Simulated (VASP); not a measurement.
Calculation: PW91 GGA, VASP's PBE PAW potentials (set 64) (plane waves; VASP).

VASP input:

File POSCAR:
```
CdSe
1.0
  2.1525296657  -3.7282904990   0.0000000000
  2.1525296657   3.7282904990   0.0000000000
  0.0000000000   0.0000000000   7.0083017535
Cd Se
2 2
Cartesian
  2.1525296657  -1.2427659852   3.5049121767
  2.1525296657   1.2427659852   0.0007612999
  2.1525296657  -1.2427659852   6.1385110362
  2.1525296657   1.2427659852   2.6343601594
```

### INCAR
```
! general
SYSTEM =CdSe
PREC   =Accurate
ENCUT  =520
LREAL  =.FALSE.
LASPH  =.TRUE.   ! aspherical one-centre terms

! electronic loop
EDIFF  =1E-7   ! SCF stop (eV)
NELM   =100
ALGO   =Normal
LMAXMIX=4

! smearing
ISMEAR =0   ! Gaussian
SIGMA  =0.05   ! width (eV)

! functional
GGA    =91

! ions
IBRION =2   ! conjugate gradients
NSW    =30   ! most ionic steps
ISIF   =4   ! ions and shape, fixed volume
EDIFFG =-0.01

! output
LWAVE  =.FALSE.
LCHARG =.FALSE.
```

**KPOINTS**
```
Automatic mesh
0
gamma
  6 6 3
0 0 0
```

POTCAR, in this order: Cd Se (PBE.64 set). Program: vasp_std.

### Question
Predict the energy per atom (σ→0), band gap (on the k-mesh).

### Answer

| Quantity | Value |
|---|---|
| energy per atom (σ→0) | -2756 meV/atom |
| band gap (on the k-mesh) | 0.65 eV |

File OSZICAR:
```
...
   2 F= -.11025200E+02 E0= -.11025200E+02  d E =-.123154E-03
       N       E                     dE             d eps       ncg     rms          rms(c)
DAV:   1    -0.110252097939E+02   -0.97010E-05   -0.55621E-04   634   0.169E-01    0.168E-02
DAV:   2    -0.110252044549E+02    0.53390E-05   -0.13161E-05   706   0.331E-02    0.820E-03
DAV:   3    -0.110252019010E+02    0.25540E-05   -0.38656E-06   700   0.161E-02    0.287E-03
DAV:   4    -0.110252017766E+02    0.12435E-06   -0.71738E-07   694   0.677E-03    0.145E-03
DAV:   5    -0.110252017701E+02    0.64974E-08   -0.40403E-08   350   0.139E-03
   3 F= -.11025202E+02 E0= -.11025202E+02  d E =-.124827E-03
```

The compound is CdSe in the wurtzite structure. This cell is one point of a volume scan, at 0.94 of the reference volume. Symmetry was kept, so distortions that lower it aren't found.
